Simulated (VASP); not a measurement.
# Nb2AsC under strain, part 2 of 5

Aim: follow the pressure of Nb2AsC through compression, expansion and shear. All runs use LDA. Left out of this account: 1 further run (self-consistent run: a reference on another mesh). The start is a computed cell from the Materials Project.

VASP 6.6.1; LDA; plane waves and PAW (Nb_sv, As, C).

Still holding for the runs below: Spin-orbit coupling is off here; it would split degenerate levels.

So far, pressure (GPa): step 2 (bands, cell as listed) -11.4.

### Step 3. Bands, volume times 1.04

The cell is expanded evenly, with fractional positions held.

INCAR reads:

```
SYSTEM = Nb2AsC
PREC = Accurate
ENCUT = 520
EDIFF = 1E-06
NELM = 100
ISMEAR = -1
SIGMA = 0.05
LREAL = .FALSE.
ALGO = Normal
GGA = CA
NBANDS = 55
LASPH = .TRUE.
LORBIT = 11
LWAVE = .FALSE.
LCHARG = .FALSE.
KPAR = 8
```

POSCAR reads:

```
Nb2AsC
1.0
    3.4014209761      0.0000000000      0.0000000000
   -1.7007104880      2.9457169742      0.0000000000
    0.0000000000      0.0000000000     12.0889738022
Nb As C
4 2 2
Direct
    0.3333333300      0.6666666700      0.4053338400
    0.6666666700      0.3333333300      0.9053338400
    0.6666666700      0.3333333300      0.5946661600
    0.3333333300      0.6666666700      0.0946661600
    0.6666666700      0.3333333300      0.2500000000
    0.3333333300      0.6666666700      0.7500000000
    0.0000000000      0.0000000000      0.5000000000
    0.0000000000      0.0000000000      0.0000000000
```

KPOINTS reads:

```
Automatic mesh
0
Gamma
10 10 3
0 0 0
```

KPOINTS_OPT reads:

```
Line mode
12
Line-mode
Reciprocal
  0.00000000   0.00000000   0.00000000 GAMMA
  0.50000000   0.00000000   0.00000000 M

  0.50000000   0.00000000   0.00000000 M
  0.33333333   0.33333333   0.00000000 K

  0.33333333   0.33333333   0.00000000 K
  0.00000000   0.00000000   0.00000000 GAMMA

  0.00000000   0.00000000   0.00000000 GAMMA
  0.00000000   0.00000000   0.50000000 A

  0.00000000   0.00000000   0.50000000 A
  0.50000000   0.00000000   0.50000000 L

  0.50000000   0.00000000   0.50000000 L
  0.33333333   0.33333333   0.50000000 H

  0.33333333   0.33333333   0.50000000 H
  0.00000000   0.00000000   0.50000000 A

  0.50000000   0.00000000   0.50000000 L
  0.50000000   0.00000000   0.00000000 M

  0.33333333   0.33333333   0.00000000 K
  0.33333333   0.33333333   0.50000000 H
```

Potentials, in the order of the species: Nb_sv, As and C (LDA family, release 64).

On the command line:

```
$ mpirun -np 8 vasp_std
```

What it wrote:

```text
[banner, memory and clock lines left out]
running    8 mpi-ranks, on    1 nodes
 distrk:  each k-point on    1 cores,    8 groups
 distr:  one band on    1 cores,    1 groups

 POSCAR found type information on POSCAR NbAsC
 POSCAR found :  3 types and       8 ions
 [... a notice as in an earlier step ...]

 LDA part: xc-table for (Slater(with rela. corr.)+CA(PZ))
 , standard interpolation
 POSCAR, INCAR and KPOINTS ok, starting setup
 FFT: planning ... GRIDC
 FFT: planning ... GRID_SOFT
 FFT: planning ... GRID
 WAVECAR not read
 entering main loop
       N       E                     dE             d eps       ncg     rms          rms(c)
DAV:   1     0.793771935483E+03    0.79377E+03   -0.35276E+04  3080   0.129E+03
DAV:   2    -0.207319446145E+02   -0.81450E+03   -0.78149E+03  3939   0.538E+02
DAV:   3    -0.870575158428E+02   -0.66326E+02   -0.64920E+02  5304   0.128E+02
DAV:   4    -0.908555414442E+02   -0.37980E+01   -0.37630E+01  5344   0.292E+01
DAV:   5    -0.910655213714E+02   -0.20998E+00   -0.20987E+00  5440   0.731E+00    0.199E+01
DAV:   6    -0.817745287232E+02    0.92910E+01   -0.29792E+01  5064   0.277E+01    0.574E+00
DAV:   7    -0.814948200099E+02    0.27971E+00   -0.29057E+00  4688   0.845E+00    0.370E+00
DAV:   8    -0.814391997077E+02    0.55620E-01   -0.75879E-01  4088   0.281E+00    0.972E-01
DAV:   9    -0.814295593429E+02    0.96404E-02   -0.10213E-01  5536   0.143E+00    0.588E-01
DAV:  10    -0.814296279028E+02   -0.68560E-04   -0.11874E-02  4416   0.696E-01    0.180E-01
DAV:  11    -0.814293032443E+02    0.32466E-03   -0.20061E-03  4480   0.248E-01    0.600E-02
DAV:  12    -0.814293132964E+02   -0.10052E-04   -0.18180E-04  5240   0.726E-02    0.261E-02
DAV:  13    -0.814293114356E+02    0.18609E-05   -0.28973E-05  4656   0.272E-02    0.765E-03
DAV:  14    -0.814293113352E+02    0.10040E-06   -0.17327E-06  2688   0.109E-02
   1 F= -.81429311E+02 E0= -.81412692E+02  d E =-.332383E-01
 Start KPOINTS_OPT (optional k-point list driver)
k-point batch [1-28\108]
       N       E                     dE             ncg
DAV:   1     0.585924879946E+04   -0.49856E+05     3080
DAV:   2    -0.169814452871E+05   -0.22841E+05     3718
DAV:   3    -0.189308595749E+05   -0.19494E+04     5200
DAV:   4    -0.190620910723E+05   -0.13123E+03     5368
DAV:   5    -0.190689810374E+05   -0.68900E+01     5424
DAV:   6    -0.190691311262E+05   -0.15009E+00     5576
DAV:   7    -0.190691343853E+05   -0.32591E-02     5440
DAV:   8    -0.190691345266E+05   -0.14131E-03     4944
DAV:   9    -0.190691345326E+05   -0.59824E-05     3552
DAV:  10    -0.190691345331E+05   -0.55366E-06     2848
[...]
k-point batch [85-108\108]
       N       E                     dE             ncg
DAV:   1     0.534104145529E+04   -0.57961E+05     2664
DAV:   2    -0.138296887190E+05   -0.19171E+05     3233
DAV:   3    -0.154162082560E+05   -0.15865E+04     4456
DAV:   4    -0.155257222271E+05   -0.10951E+03     4512
DAV:   5    -0.155315464946E+05   -0.58243E+01     4768
DAV:   6    -0.155316630998E+05   -0.11661E+00     4712
DAV:   7    -0.155316665380E+05   -0.34382E-02     4776
DAV:   8    -0.155316666597E+05   -0.12163E-03     4144
DAV:   9    -0.155316666659E+05   -0.62109E-05     3192
DAV:  10    -0.155316666666E+05   -0.70163E-06     2504
```

It took 99 s on 8 MPI ranks of Intel Xeon 6975P-C (Granite Rapids), shared host; peak memory 3.4 GiB; 13 min of CPU time.

Parts of OUTCAR (step 3):

```text
  LATTYP: Found a hexagonal cell.
 ALAT       =     3.4014209761
 C/A-ratio  =     3.5540951523

 Found     28 irreducible k-points:

   ENCUT  =  520.0 eV  38.22 Ry    6.18 a.u.   6.32  6.32 22.48*2*pi/ulx,y,z

   NELECT =      70.0000    total number of electrons

 E-fermi :  10.1518

 k-point     1 :       0.0000    0.0000    0.0000
  band No.  band energies     occupation
    ...
     31       9.0545      2.00000
     32       9.0545      2.00000
     33       9.0623      2.00000
     34       9.0623      2.00000
     35       9.2717      2.00000
     36      10.3608      0.03016
     37      10.4293      0.00776
     38      10.4293      0.00776
     39      11.0609      0.00000
     40      11.0609      0.00000
    ...

 k-point     2 :       0.1000    0.0000    0.0000
  band No.  band energies     occupation
    ...
     31       8.7442      2.00000
     32       8.7789      2.00000
     33       8.8373      2.00000
     34       9.0385      2.00000
     35       9.1821      2.00000
     36      10.3437      0.04218
     37      10.3969      0.01478
     38      10.6494      0.00010
     39      10.9094      0.00000
     40      10.9362      0.00000
    ...

  Total      -13.9343579    -13.9343579    -13.5911659     -0.0000000     -0.0000000      0.0000000
  in kB     -184.3133125   -184.3133125   -179.7738236     -0.0000000     -0.0000000      0.0000000
  external PRESSURE =    -182.8001495 kB  Pullay stress =       0.0000000 kB

  energy-cutoff  :      520.00
  volume of cell :      121.13
      direct lattice vectors                 reciprocal lattice vectors
     3.401420976  0.000000000  0.000000000     0.293994777  0.169737963  0.000000000
    -1.700710488  2.945716974  0.000000000     0.000000000  0.339475927  0.000000000
     0.000000000  0.000000000 12.088973802     0.000000000  0.000000000  0.082720007

 POSITION                                       TOTAL-FORCE (eV/Angst)
 -----------------------------------------------------------------------------------
     -0.00000      1.96381      4.90007         0.000000     -0.000000      0.593648
      1.70071      0.98191     10.94456        -0.000000      0.000000      0.593648
      1.70071      0.98191      7.18890         0.000000      0.000000     -0.593648
     -0.00000      1.96381      1.14442        -0.000000     -0.000000     -0.593648
      1.70071      0.98191      3.02224         0.000000     -0.000000      0.000000
     -0.00000      1.96381      9.06673        -0.000000      0.000000      0.000000
      0.00000      0.00000      6.04449         0.000000     -0.000000      0.000000
      0.00000      0.00000      0.00000         0.000000     -0.000000      0.000000
 -----------------------------------------------------------------------------------
    total drift:                               -0.000023      0.000013     -0.000001

  FREE ENERGIE OF THE ION-ELECTRON SYSTEM (eV)
  ---------------------------------------------------
  free  energy   TOTEN  =       -81.4293113352 eV

  energy  without entropy=      -81.3960730785  energy(sigma->0) =      -81.41269221

 total charge
# of ion       s       p       d       tot
------------------------------------------
    1        2.151   6.025   2.437  10.613
    2        2.151   6.025   2.437  10.613
    3        2.151   6.025   2.437  10.613
    4        2.151   6.025   2.437  10.613
    5        1.215   1.605   0.052   2.872
    6        1.215   1.605   0.052   2.872
    7        0.860   1.469   0.000   2.329
    8        0.860   1.469   0.000   2.329
--------------------------------------------------
tot         12.756  30.247   9.852  52.856

[... 4 parts as in an earlier step ...]

[... 7 further parts left out ...]
```

Numbers from this step:

```yaml
free_energy_toten: -81.4293 eV
energy_at_zero_smearing: -81.4127 eV
fermi_energy: 10.15 eV
pressure: -18.28 GPa
```

Electronic bands along the path, in eV, zero at the Fermi level; # counts the bands kept:

| point | #12 | #13 | #14 | #15 | #16 | #17 | #18 | #19 |
| --- | --- | --- | --- | --- | --- | --- | --- | --- |
| Γ | -1.10 | -1.09 | -1.09 | -0.88 | 0.21 | 0.28 | 0.28 | 0.91 |
| 0.55 of the way | -2.13 | -1.98 | -1.02 | -0.35 | 0.60 | 0.64 | 0.80 | 0.86 |
| M | -2.64 | -1.95 | -0.88 | 1.11 | 1.23 | 1.23 | 1.49 | 1.51 |
| 0.55 of the way | -2.84 | -2.03 | -1.13 | 0.34 | 0.53 | 0.76 | 1.24 | 1.30 |
| K | -3.23 | -1.61 | -0.38 | -0.38 | 0.21 | 0.54 | 0.54 | 1.19 |
| 0.55 of the way | -2.22 | -1.73 | -1.21 | -0.60 | -0.44 | 0.56 | 1.00 | 1.33 |
| Γ | -1.10 | -1.09 | -1.09 | -0.88 | 0.21 | 0.28 | 0.28 | 0.91 |
| 0.55 of the way | -1.13 | -0.99 | -0.99 | -0.57 | -0.23 | -0.23 | 0.06 | 1.29 |
| A | -1.23 | -0.70 | -0.70 | -0.70 | -0.70 | -0.22 | -0.22 | 1.48 |
| 0.45 of the way | -1.95 | -1.58 | -1.58 | -0.10 | -0.10 | 0.46 | 0.46 | 1.43 |
| L | -2.84 | -1.47 | -1.47 | 1.20 | 1.20 | 1.41 | 1.41 | 1.87 |
| 0.45 of the way | -3.11 | -1.55 | -1.55 | 0.27 | 0.27 | 1.37 | 1.37 | 1.86 |
| H | -3.47 | -0.89 | -0.89 | -0.42 | -0.42 | 0.56 | 0.56 | 1.78 |
| 0.45 of the way | -2.70 | -1.62 | -1.62 | -0.12 | -0.12 | 0.70 | 0.70 | 1.33 |
| A | -1.23 | -0.70 | -0.70 | -0.70 | -0.70 | -0.22 | -0.22 | 1.48 |
| jump to L | -2.84 | -1.47 | -1.47 | 1.20 | 1.20 | 1.41 | 1.41 | 1.87 |
| 0.55 of the way | -2.69 | -1.84 | -1.05 | 1.15 | 1.22 | 1.29 | 1.50 | 1.58 |
| M | -2.64 | -1.95 | -0.88 | 1.11 | 1.23 | 1.23 | 1.49 | 1.51 |
| jump to K | -3.23 | -1.61 | -0.38 | -0.38 | 0.21 | 0.54 | 0.54 | 1.19 |
| 0.45 of the way | -3.30 | -1.44 | -0.40 | -0.40 | -0.18 | 0.55 | 0.55 | 1.61 |
| H | -3.47 | -0.89 | -0.89 | -0.42 | -0.42 | 0.56 | 0.56 | 1.78 |

Of the projections kept (Nb, As, C), the largest for each band there; the rest of the weight can lie on other orbitals:

| point | #12 | #13 | #14 | #15 | #16 | #17 | #18 | #19 |
| --- | --- | --- | --- | --- | --- | --- | --- | --- |
| Γ | Nb 0.87 | Nb 1.00 | Nb 1.00 | Nb 0.96 | Nb 0.98 | Nb 0.98 | Nb 0.98 | As 0.47 |
| M | Nb 0.92 | As 0.51 | As 0.60 | Nb 0.97 | Nb 0.95 | Nb 0.79 | Nb 0.95 | Nb 0.93 |
| K | Nb 0.50 | Nb 0.97 | Nb 0.84 | Nb 0.84 | Nb 0.92 | Nb 0.82 | Nb 0.82 | Nb 0.85 |
| Γ | Nb 0.87 | Nb 1.00 | Nb 1.00 | Nb 0.96 | Nb 0.98 | Nb 0.98 | Nb 0.98 | As 0.47 |
| A | Nb 0.96 | Nb 0.76 | Nb 0.76 | Nb 0.76 | Nb 0.76 | Nb 0.93 | Nb 0.93 | Nb 0.97 |
| L | Nb 0.85 | As 0.50 | As 0.50 | Nb 0.95 | Nb 0.95 | Nb 0.91 | Nb 0.91 | Nb 0.71 |

Force by atom:

| atom | x (eV/Å) | y (eV/Å) | z (eV/Å) | size |
| --- | --- | --- | --- | --- |
| Nb1 | 0.000 | 0.000 | 0.594 | 0.594 |
| Nb2 | 0.000 | 0.000 | 0.594 | 0.594 |
| Nb3 | 0.000 | 0.000 | -0.594 | 0.594 |
| Nb4 | 0.000 | 0.000 | -0.594 | 0.594 |
| As5 | 0.000 | 0.000 | 0.000 | 0.000 |
| As6 | 0.000 | 0.000 | 0.000 | 0.000 |
| C7 | 0.000 | 0.000 | 0.000 | 0.000 |
| C8 | 0.000 | 0.000 | 0.000 | 0.000 |

 The pressure is -18.28 GPa.

Between step 2 and this run (cell volume +4.0 %) the value for the pressure moves from -11.4 GPa to -18.3 GPa.

[end of part 2 of 5]

[Lines on the potential files, build, host, timing and source positions are cut from VASP's logs without a mark.]

[Logs are printed without paths, hosts, clocks, repeated set-up lines and the standing remarks that a program may print on its own settings, such as how far it seeks lower states.]

[Hosts, paths, dates, database ids (printed as entryN), source tags and the programs' standing remarks are cut or masked in the printed files.]

[A measured line is paired with the nearest computed mode of its activity, which favours agreement.]

[In band tables of VASP the shares of atoms and orbitals are scaled to a sum of 1 inside the atoms' spheres.]
